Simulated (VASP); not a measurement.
# BiN (C2/m) in VASP: single point with PBEsol

Aim: the single point of BiN with PBEsol.

All numbers are computed with VASP 6.6.1; they aren't measurements. Logs are shortened: lines on timing, memory, paths and dates and some standing lists are left out, and cuts for length are marked.

## 1. The cell of the first run

Symmetry: C2/m, No. 12, monoclinic system. The conventional cell has a = 18.173 Å, b = 3.497 Å, c = 6.333 Å, α = 90.00°, β = 90.00°, γ = 90.00°. Within 3.3 Å of Bi (site symmetry m) lie 6 N at 2.51 to 2.62 Å and 2 Bi at 3.17 Å. Within 3.6 Å of Bi (site symmetry 2/m) lie 6 N at 2.57 to 2.61 Å and 8 Bi at 3.17 to 3.50 Å. Within 3.3 Å of Bi (site symmetry m) lie 6 N at 2.52 to 2.62 Å and 2 Bi at 3.17 Å. Within 3.3 Å of Bi (site symmetry 2/m) lie 6 N at 2.52 to 2.56 Å and 2 Bi at 3.17 Å. N (site symmetry m) has 6 Bi at 2.52 to 2.62 Å within 3.3 Å. N (site symmetry m) has 6 Bi at 2.51 to 2.62 Å within 3.3 Å. Within 3.5 Å of N (site symmetry m) lie 6 Bi at 2.56 to 2.57 Å and 6 N at 3.50 Å.

## 2. Single point, PBEsol (atoms displaced along a vibrational mode)

Input file INCAR:

```
SYSTEM = BiN
PREC = Accurate
ENCUT = 520
EDIFF = 1E-6
ISMEAR = 1
SIGMA = 0.15
LREAL = .FALSE.
LASPH = .TRUE.
NELM = 100
ALGO = Normal
ISIF = 2
LWAVE = .FALSE.
LCHARG = .FALSE.
GGA = PS
NBANDS = 72
KPAR = 4
```

Input file KPOINTS:

```
regular mesh
0
G
  10 6 10
  0 0 0
```

Input file POSCAR:

```
BiN
1.0
   -3.4973696593     -0.0000029557      0.0000000000
    0.0000000000      0.0000000000     -6.3334700150
    1.7486925089     -9.0864314363      0.0000000000
Bi N
6 6
Direct
    0.6663125134      0.0009102667      0.3326250269
    0.0003541418     -0.0009102373      0.0007082836
    0.3333333319      0.0000000036      0.6666666638
    0.6670208199      0.5009102667      0.3340416398
   -0.0003541418      0.4990897627     -0.0007082836
    0.3333333347      0.5000000036      0.6666666695
    0.2222222222      0.7388981824      0.4444444444
    0.5555555556      0.7626309973      0.1111111111
    0.8888888889      0.7484704176      0.7777777778
    0.7777777778      0.2515294877      0.5555555556
    0.1111111111      0.2373686937      0.2222222222
    0.4444444444      0.2611018742      0.8888888889
```

Potentials or basis: VASP PAW PBE potentials, release 64 (Bi_d, N).

Launch:

```bash
> cat potpaw_PBE.64/Bi_d/POTCAR potpaw_PBE.64/N/POTCAR > POTCAR
> mpirun -np 4 vasp_std > vasp.out
```

OUTCAR:

```text
SYSTEM = BiN
   PREC = Accurate
   ENCUT = 520
   EDIFF = 1E-6
   ISMEAR = 1
   LREAL = .FALSE.
   LASPH = .TRUE.
   NELM = 100
   ISIF = 2
   GGA = PS

 ion  position               nearest neighbor table
   1  0.666  0.001  0.333-  11 2.51  11 2.51   8 2.52  10 2.57   7 2.62   7 2.62   4 3.17   4 3.17
                             2 3.49   2 3.49   3 3.50   3 3.50
   2  0.000  0.999  0.001-   8 2.51   8 2.51  11 2.52   9 2.57  12 2.62  12 2.62   5 3.17   5 3.17
                             1 3.49   1 3.49   3 3.50   3 3.50
   3  0.333  0.000  0.667-  10 2.57  10 2.57   9 2.57   9 2.57   7 2.61  12 2.61   6 3.17   6 3.17
                             2 3.50   2 3.50   1 3.50   1 3.50
   4  0.667  0.501  0.334-   7 2.52   7 2.52  10 2.56   8 2.62  11 2.62  11 2.62   1 3.17   1 3.17
                             6 3.49   6 3.49   5 3.51   5 3.51
   5  1.000  0.499  0.999-  12 2.52  12 2.52   9 2.56  11 2.62   8 2.62   8 2.62   2 3.17   2 3.17
                             6 3.49   6 3.49   4 3.51   4 3.51
   6  0.333  0.500  0.667-  12 2.52   7 2.52   9 2.56   9 2.56  10 2.56  10 2.56   3 3.17   3 3.17
                             4 3.49   4 3.49   5 3.49   5 3.49
   7  0.222  0.739  0.444-   4 2.52   4 2.52   6 2.52   3 2.61   1 2.62   1 2.62
   8  0.556  0.763  0.111-   2 2.51   2 2.51   1 2.52   4 2.62   5 2.62   5 2.62
   9  0.889  0.748  0.778-   5 2.56   6 2.56   6 2.56   3 2.57   3 2.57   2 2.57
  10  0.778  0.252  0.556-   4 2.56   6 2.56   6 2.56   3 2.57   3 2.57   1 2.57
  11  0.111  0.237  0.222-   1 2.51   1 2.51   2 2.52   5 2.62   4 2.62   4 2.62
  12  0.444  0.261  0.889-   5 2.52   5 2.52   6 2.52   3 2.61   2 2.62   2 2.62

  LATTYP: Found a base centered orthorhombic cell.
 ALAT       =     3.4973696593
 B/A-ratio  =     5.1961524227
 C/A-ratio  =     1.8109238176

  Lattice vectors:

 A1 = (   1.7486771504,   9.0864343920,   0.0000000000)
 A2 = (   1.7486925089,  -9.0864314363,   0.0000000000)
 A3 = (   0.0000000000,   0.0000000000,  -6.3334700150)

Analysis of symmetry for initial positions (statically):
=====================================================================
 Subroutine PRICEL returns:
 Original cell was already a primitive cell.

 Routine SETGRP: Setting up the symmetry group for a
 base centered orthorhombic supercell.

 Subroutine GETGRP returns: Found  4 space group operations
 (whereof  2 operations were pure point group operations)
 out of a pool of  8 trial point group operations.

The static configuration has the point symmetry C_1h.
 The point group associated with its full space group is C_2h.

Analysis of symmetry for dynamics (positions and initial velocities):
=====================================================================
 Subroutine PRICEL returns:
 Original cell was already a primitive cell.

 Routine SETGRP: Setting up the symmetry group for a
 base centered orthorhombic supercell.

 Subroutine GETGRP returns: Found  4 space group operations
[... 146 lines left out ...]
  Fermi-wavevector in a.u.,A,eV,Ry     =   1.377875  2.603805 25.831182  1.898538
  Thomas-Fermi vector in A             =   2.502988
   LORBIT       =      0    0 simple, 1 ext, 2 COOP (PROOUT), +10 PAW based schemes
   GGA     = PS    functional components
   LHFCALC =     F    Hartree Fock is set to
   AEXX    =    0.0000 exact exchange contribution
   IVDW    =     0    specifies the selected vdW correction
   LEPSILON=     F    determine dielectric tensor
   LRPA    =     F    only Hartree local field effects (RPA)
 non-spin polarized calculation
 Methfessel and Paxton  Order N= 1 SIGMA  =   0.15
  energy-cutoff  :      520.00
  volume of cell :      201.27
 maximum number of plane-waves:      5473
 NGX is ok and might be reduce to    28
   NGX = 13   NGY = 23   NGZ = 35

 number of electron     120.0000006 magnetization

 Free energy of the ion-electron system (eV)
  ---------------------------------------------------
  ext. energy  EPLUGINS =         0.00000000
  ---------------------------------------------------
  free energy    TOTEN  =       -67.47542091 eV

  energy without entropy =      -67.47235519  energy(sigma->0) =      -67.47439900

 E-fermi :   8.8832     XC(G=0): -11.4724

 val. band max:        8.8665623587   @ k =  -0.4000   0.1667  -0.2000
 cond. band min:       8.8850184075   @ k =   0.5000   0.0000   0.1000
 fundamental gap:      0.0184560487
 Fermi energy:         8.8831794301

 k-point     1 :       0.0000    0.0000    0.0000
  band No.  band energies     occupation
      1     -14.5768      2.00000
      2     -14.5410      2.00000
      3     -14.5294      2.00000
      4     -14.4532      2.00000
      5     -14.4264      2.00000
      6     -14.4253      2.00000
[... 1789 lines left out ...]
     71      12.6606      0.00000
     72      12.9831      0.00000

 [... further k-points ...]

------------------------ aborting loop because EDIFF is reached ----------------------------------------

  FORCE on cell =-STRESS in cart. coord.  units (eV):
  Direction    XX          YY          ZZ          XY          YZ          ZX
  --------------------------------------------------------------------------------------
  -------------------------------------------------------------------------------------
  Total       -0.5237001     -0.1872936      0.9912806     -0.0000003      0.0060166     -0.0000000
  in kB       -4.1688531     -1.4909284      7.8909720     -0.0000023      0.0478947     -0.0000000
  external PRESSURE =       0.7437302 kB  Pullay stress =       0.0000000 kB

 VOLUME and BASIS-vectors are now :
 -----------------------------------------------------------------------------
  energy-cutoff  :      520.00
  volume of cell :      201.27
      direct lattice vectors                 reciprocal lattice vectors
    -3.497369659 -0.000002956  0.000000000    -0.285929122 -0.055027336  0.000000000
     0.000000000  0.000000000 -6.333470015     0.000000000  0.000000000 -0.157891329
     1.748692509 -9.086431436  0.000000000     0.000000093 -0.110054188  0.000000000

 POSITION                                       TOTAL-FORCE (eV/Angst)
 -----------------------------------------------------------------------------------
     -1.74868     -3.02238     -0.00577        -0.000000      0.126370     -0.116959
      0.00000     -0.00644     -6.32771         0.000000     -0.126370      0.116959
      0.00001     -6.05762     -0.00000         0.000000      0.000000      0.000000
     -1.74868     -3.03525     -3.17250         0.000000     -0.124552     -0.120254
     -1.74868     -9.08000     -3.16097        -0.000000      0.124552      0.120254
      0.00001     -6.05762     -3.16674         0.000000      0.000000      0.000000
      0.00000     -4.03841     -4.67979        -0.000000      0.028722      0.084345
     -1.74868     -1.00961     -4.83010        -0.000000      0.022950     -0.095774
     -1.74868     -7.06723     -4.74041        -0.000000      0.017024      0.015985
     -1.74868     -5.04802     -1.59305         0.000000     -0.017024     -0.015985
      0.00000     -2.01921     -1.50337         0.000000     -0.022950      0.095774
      0.00001     -8.07683     -1.65368         0.000000     -0.028722     -0.084345
 -----------------------------------------------------------------------------------
    total drift:                                0.000002      0.000997     -0.001804

  FREE ENERGIE OF THE ION-ELECTRON SYSTEM (eV)
  ---------------------------------------------------
  free  energy   TOTEN  =       -67.4754209056 eV

  energy  without entropy=      -67.4723551870  energy(sigma->0) =      -67.47439900
```

OSZICAR:

```text
N       E                     dE             d eps       ncg     rms          rms(c)
DAV:   1     0.170791371933E+04    0.17079E+04   -0.58191E+04 24848   0.214E+03
DAV:   2     0.244716057344E+03   -0.14632E+04   -0.14293E+04 24808   0.645E+02
DAV:   3    -0.474030863980E+02   -0.29212E+03   -0.27863E+03 28824   0.259E+02
DAV:   4    -0.771727213723E+02   -0.29770E+02   -0.29061E+02 30352   0.742E+01
DAV:   5    -0.784891309207E+02   -0.13164E+01   -0.13084E+01 35432   0.156E+01    0.185E+01
DAV:   6    -0.685860264575E+02    0.99031E+01   -0.72903E+01 33648   0.313E+01    0.942E+00
DAV:   7    -0.675612903679E+02    0.10247E+01   -0.96347E+00 28504   0.118E+01    0.456E+00
DAV:   8    -0.675568403720E+02    0.44500E-02   -0.24460E+00 32800   0.620E+00    0.169E+00
DAV:   9    -0.674734019593E+02    0.83438E-01   -0.29132E-01 32184   0.233E+00    0.732E-01
DAV:  10    -0.674764263275E+02   -0.30244E-02   -0.30286E-02 31016   0.658E-01    0.567E-01
DAV:  11    -0.674773970477E+02   -0.97072E-03   -0.27517E-03 34528   0.289E-01    0.388E-01
DAV:  12    -0.674755253154E+02    0.18717E-02   -0.45117E-03 32504   0.317E-01    0.982E-02
DAV:  13    -0.674754406438E+02    0.84672E-04   -0.95313E-04 30408   0.137E-01    0.501E-02
DAV:  14    -0.674754276819E+02    0.12962E-04   -0.95599E-05 31120   0.533E-02    0.261E-02
DAV:  15    -0.674754230749E+02    0.46070E-05   -0.18704E-05 31480   0.215E-02    0.135E-02
DAV:  16    -0.674754216209E+02    0.14539E-05   -0.53002E-06 26128   0.877E-03    0.743E-03
DAV:  17    -0.674754209056E+02    0.71538E-06   -0.78401E-07 16272   0.463E-03
   1 F= -.67475421E+02 E0= -.67474399E+02  d E =-.306572E-02
```

Wall time 8.5 min (4 MPI ranks of Intel Xeon Platinum 8488C (Sapphire Rapids), shared host); peak memory 1.5 GiB.

Results:

```yaml
Free_energy: -67.4754 eV
Pressure: 0.1 GPa
Largest_force: 0.173 eV/Å
Band_gap_on_the_k_mesh: zero (bands 60 and 61 overlap by 0.80 eV)
```

Forces on the atoms (eV/Å):
```
Bi   0.000  0.126 -0.117
Bi   0.000 -0.126  0.117
Bi   0.000  0.000  0.000
Bi   0.000 -0.125 -0.120
Bi   0.000  0.125  0.120
Bi   0.000  0.000  0.000
N    0.000  0.029  0.084
N    0.000  0.023 -0.096
N    0.000  0.017  0.016
N    0.000 -0.017 -0.016
N    0.000 -0.023  0.096
N    0.000 -0.029 -0.084
```

Stress tensor (GPa, compression positive):
```
-0.42  0.00  0.00
 0.00 -0.15  0.00
 0.00  0.00  0.79
```

Caveat: the cell differs from its parent crystal (atoms displaced along a vibrational mode); the PAW data sets were made with another functional, which shifts forces and pressure a little; spin-orbit coupling is left out, which moves the levels of the heavy elements.
